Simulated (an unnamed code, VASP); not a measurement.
# Cross-check of HfS2 between VASP and the unnamed code

One calculation is typed for both programs; each brings its own data sets. How far apart do they land? The cell is taken from a series of runs on this material, whose earlier steps may have relaxed, scaled, displaced or heated it; both programs get it as it stands.

Calculated with the unnamed code; plane waves, with VASP 6.6.1 beside it; PBE.

## Step 1: Starting point

The cell holds 3 atoms: 1 Hf and 2 S. Its edges and angles: a = 3.652 Å, b = 3.570 Å, c = 29.504 Å, α = 90.0°, β = 90.0°, γ = 120.8°. Vacuum lies along c.

## Step 2: unnamed code: zone-centre phonons, PBE, pair 1

The unnamed code runs on its PAW soft_1 files.

Second derivatives magnify differences that forces hide, and they need a tight electronic threshold.

input.yaml reads:

```yaml
crystal:
  lattice:
    - [3.6519282786, 0.0, 0.0]
    - [-1.8259641393, 3.0677827823, 0.0]
    - [0.0, 0.0, 29.504]
  atoms:
    - { symbol: Hf, position: [0.0, 0.0, 0.3389370933] }
    - { symbol: S, position: [0.3357817364, 0.6715634729, 0.3887931309] }
    - { symbol: S, position: [0.6642182636, 0.3284365271, 0.2890810557] }
  periodic: [true, true, false]
kpoints:
  mp_grid: { grid: [9, 9, 1] }
hamiltonian:
  xc: pbe
  pseudopotentials: { kind: paw, paw: { folder: soft_1 } }
scf:
  occupations: { method: fixed }
output:
  eigenvalues: true
phonons:
  method: dfpt
```

Started as:

```
$ dft run input.yaml --threads 4 --pin off --max-ram 16384MiB --backend cpu --events-out ev --progress --plain --runs-dir out
```

Numbers of over 12 decimals in the logs are rounded to 6 here.

What it wrote:

```text
Warning: crystal.symmetry: narrowed to the stabiliser of the run's FFT grids — unitary ops 4 → 2. A phonons.method: dfpt run fills in the rows of the dynamical matrix that it does not solve by its symmetry operations, which is exact only for operations that map its FFT grids onto themselves: filled in by any other, the frequencies could depend on the order in which like atoms are typed, or, by more than the grids' own error, on where the crystal sits among the grids' points. Excluded: 2 operations. The run can therefore solve more perturbations, solve them on more k-points, or both, and cost more. [rest of the remark cut]
Engine: dft, aarch64-unknown-linux-gnu
Pseudopotentials: kind: paw
Pseudopotential: Hf, paw, valence charge 26, recommended cutoff 420 eV (normal), soft_1/Hf.paw
Pseudopotential: S, paw, valence charge 6, recommended cutoff 420 eV (normal), soft_1/S.paw
Functional definition: PBE
  parameter kappa = 0.804
  parameter beta = 0.066725
  exchange = pbe_x(kappa = kappa, mu = beta*pi^2/3)
  correlation = pbe_c(beta = beta)
Crystal: 3 atoms, lattice volume = 330.543 Å³
Basis set: ecut = 420 eV, 6355 PW (Γ), exchange–correlation on 60×60×400 points (8 copies of the dense FFT grid, shifted against one another)
Bands: 23, of which v1, the nominal top of the filled ones, is band 19 counted from 1 (18 counted from 0)
Symmetry: 4 space group operations
k-points: 25 of 81 (irreducible under 2 space group operations, time reversal used)
Non-local potential: Hf, projectors of the file, l = 0: 3, l = 1: 2, l = 2: 2, l = 3: 3
Non-local potential: S, projectors of the file, l = 0: 2, l = 1: 2, l = 2: 1
PAW form: soft (Blöchl's): semilocal exchange-correlation on the pseudo side does not see the compensation charge
PAW one-centre angular grid: Hf, 590 points (default); XC on 64 Gauss nodes
PAW one-centre angular grid: S, 110 points (default); XC on 64 Gauss nodes
Initial density: superposition of atomic densities (neutral atoms: chi_scale 0, normalization atom)
Initial wavefunctions: pseudopotential atomic-orbital guess
Functional: x = pbe(κ = 0.804, μ = 0.219515), c = pbe(β = 0.066725)
SCF iter   1: F=—  HF=-17531.898213 eV  |F-HF|=—  |Δ(HF+E_count)|=         —  Δρ=2.37e-2  dr2=2.96e0  ethr=3.10e-3  ⟨swp⟩=7.3  Hψ=3291  notcnv=0  defer=43
preconditioner: auto → none  [insulator: Δε(μ)=1.987 eV  Ē_g=11.546 eV  n_scr=16 (ndim 8)  ℏωp=11.2 eV  f_vac=0.772  ε∞_Penn≈1.9]
SCF iter   2: F=—  HF=-17531.234856 eV  |F-HF|=—  |Δ(HF+E_count)|=   6.63e-1  Δρ=1.26e-2  dr2=1.07e0  ethr=3.10e-3  ⟨swp⟩=4.3  Hψ=1622  notcnv=0  defer=45
SCF iter   3: F=—  HF=-17531.068873 eV  |F-HF|=—  |Δ(HF+E_count)|=   1.66e-1  Δρ=6.47e-3  dr2=2.91e-1  ethr=2.82e-3  ⟨swp⟩=4.7  Hψ=1424  notcnv=0  defer=47
SCF iter   4: F=—  HF=-17531.020307 eV  |F-HF|=—  |Δ(HF+E_count)|=   4.86e-2  Δρ=3.26e-3  dr2=3.32e-2  ethr=7.67e-4  ⟨swp⟩=3.3  Hψ=1111  notcnv=0  defer=50
SCF iter   5: F=—  HF=-17531.021702 eV  |F-HF|=—  |Δ(HF+E_count)|=   1.39e-3  Δρ=9.32e-4  dr2=1.75e-3  ethr=8.73e-5  ⟨swp⟩=4.1  Hψ=1375  notcnv=0  defer=50
SCF iter   6: F=—  HF=-17531.021152 eV  |F-HF|=—  |Δ(HF+E_count)|=   5.50e-4  Δρ=2.86e-4  dr2=4.66e-4  ethr=4.62e-6  ⟨swp⟩=3.1  Hψ=1389  notcnv=0  defer=50
SCF iter   7: F=—  HF=-17531.021068 eV  |F-HF|=—  |Δ(HF+E_count)|=   8.45e-5  Δρ=3.95e-5  dr2=1.22e-5  ethr=1.23e-6  ⟨swp⟩=3.4  Hψ=1218  notcnv=0  defer=50
SCF iter   8: F=—  HF=-17531.021064 eV  |F-HF|=—  |Δ(HF+E_count)|=   4.01e-6  Δρ=1.55e-5  dr2=1.25e-6  ethr=3.21e-8  ⟨swp⟩=3.3  Hψ=1245  notcnv=0  defer=50
SCF iter   9: F=—  HF=-17531.021030 eV  |F-HF|=—  |Δ(HF+E_count)|=   3.39e-5  Δρ=4.65e-6  dr2=2.53e-7  ethr=3.29e-9  ⟨swp⟩=3.2  Hψ=1033  notcnv=0  defer=50
SCF iter  10: F=—  HF=-17531.021030 eV  |F-HF|=—  |Δ(HF+E_count)|=   4.44e-8  Δρ=9.52e-7  dr2=9.62e-9  ethr=6.67e-10  ⟨swp⟩=3.0  Hψ=977  notcnv=0  defer=50
SCF iter  11: F=—  HF=-17531.021030 eV  |F-HF|=—  |Δ(HF+E_count)|=  4.37e-11  Δρ=3.31e-7  dr2=2.01e-10  ethr=2.53e-11  ⟨swp⟩=3.6  Hψ=1385  notcnv=0  defer=50
SCF iter  12: F=-17531.021030 eV  HF=-17531.021030 eV  |F-HF|=1.46e-11  |Δ(HF+E_count)|=  3.06e-10  Δρ=6.96e-8  dr2=1.08e-11  ethr=1.00e-12  ⟨swp⟩=21.6  Hψ=6591  notcnv=0
SCF 1 converged in 12 iterations: F = -17531.021030 eV  dr2 = 1.08e-11
  greatest PAW one-centre occupation: 0.999 electrons in one spin orbital (limit 2), on the Hf atom at site 0 (counted from 0), in its partial waves of l = 0
DFPT response loops at Γ: preconditioner auto → none (the input reference at scf.mixing.eps_inf says where Resta's filter doesn't serve); β = 0.50; Broyden in place of MSR1
SCF converged after 12 iterations
Free energy (F): -17531.021030 eV
Harris-Foulkes:  -17531.021030 eV  (|F-HF|=1.46e-11)
Internal energy: -17531.021030 eV  (E = F + TS)
E sigma→0 (E₀):  -17531.021030 eV
Fermi energy:    -6.198502 eV
--- Per-component energies (eV) ---
  E_band       = -788.767951
  E_kinetic    = 616.264438
  E_local      = -80726.113367  (includes V_loc(G=0)·N_el)
  E_nonlocal   = 130.075310
  E_hartree    = 39844.753163
  E_xc         = -443.892261
  E_vxc        = -419.524521  (∫ρ·V_xc dr)
  E_paw        = -8914.869882  (= ΣΔE_a)
  E_vpaw       = -78.976496  (= ΣTr[D̂ρ^β])
  E_aug_tail   = 0.000079  (compensation charges beyond the density's cutoff)
  E_ewald      = 31962.761491
  E_smearing   = -0.000000  (= −TS)
  E_closure    = -0.000000  (closes the sum)
  Σ components = -17531.021030   (vs F -17531.021030, Δ=0.00e0)
--- Band table (eV; the first three rows and the last of 25) ---
  k-point 0: bands = [... 15 lower, -8.7783, -7.2937, -6.3655, -6.1985, -4.3734, -4.1157, -3.6097, -1.0055]
  k-point 1: bands = [... 15 lower, -8.9046, -7.0444, -6.9904, -6.7256, -4.1846, -3.9285, -3.3528, -1.2125]
  k-point 2: bands = [... 15 lower, -8.7765, -8.4453, -7.2424, -6.8455, -4.5524, -3.1832, -2.8644, -1.3415]
  k-point 24: bands = [... 15 lower, -8.9057, -8.6523, -8.3270, -7.3540, -3.7472, -3.3935, -2.1942, -1.0826]
--- Phonons (Γ-DFPT): 9 representative perturbations + reference, on 25 of 81 k-points (Σ response iterations 39) ---
  ASR residual: 1.129e-4 → 0.000e0 eV/Å²; symmetrization residual: 3.244e-6 eV/Å²
  The last average, over the group as it would stand without the narrowing to the FFT grids, took up to 7.463e-6 eV/Å² of the zone centre's force constants
  ASR residual per site (eV/Å²): 8.79e-5 7.87e-5 1.13e-4
  Γ frequencies (cm⁻¹): 0.00 0.00 0.00 140.34 145.41 248.75 252.12 322.63 323.60
  non-analytic LO–TO correction: not included (Born effective charges unavailable; polar crystals: no LO–TO splitting at Γ)
```

Wall time 54 s (4 threads of Arm Neoverse V2, shared host); peak memory 1.2 GiB.

In the SCF lines HF is the Harris–Foulkes energy and dr2 the Hartree energy of the density residual, in eV; the loop may stop once dr2 is under the threshold and the program's other checks hold. Hψ counts applications of the Hamiltonian.

[end of part 1 of 3]

[Lines on the potential files, build, host, timing and source positions are cut from VASP's logs without a mark.]

[Logs are printed without paths, hosts, clocks, repeated set-up lines and the standing remarks that a program may print on its own settings, such as how far it seeks lower states.]

[Hosts, paths, dates, database ids (printed as entryN), source tags and the programs' standing remarks are cut or masked in the printed files.]

[VASP runs that did not converge can be left out without a line of their own.]
